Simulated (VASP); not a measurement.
Given:

```
CELL_PARAMETERS angstrom
      2.66453     0.00000     0.00000
      0.00000     2.66453     0.00000
      0.00000     0.00000     3.70646
ATOMIC_POSITIONS crystal
  Fe 0.00000 0.00000 0.00000
  Pd 0.50000 0.50000 0.50000
```
Starting moments (μB, in the order of the record's atoms Fe Pd): 2.9 0.3.

Level of theory: PBEsol GGA, VASP's PBE PAW potentials (set 64) (plane waves; VASP 6.6.1). Run with 400 eV cut-off, Gaussian smearing of 0.050 eV, potentials Fe Pd.

What does the run give for the cell moment, band gap (along the path) with the smallest direct gap where there is one?

- band gap (along the path): none (metal, semimetal or under 0.01 eV)
- cell moment: 3.21 μB

Only differences to runs with the same potentials and settings are physical.

The compound is FePd in the L1_0 structure. It was relaxed first.
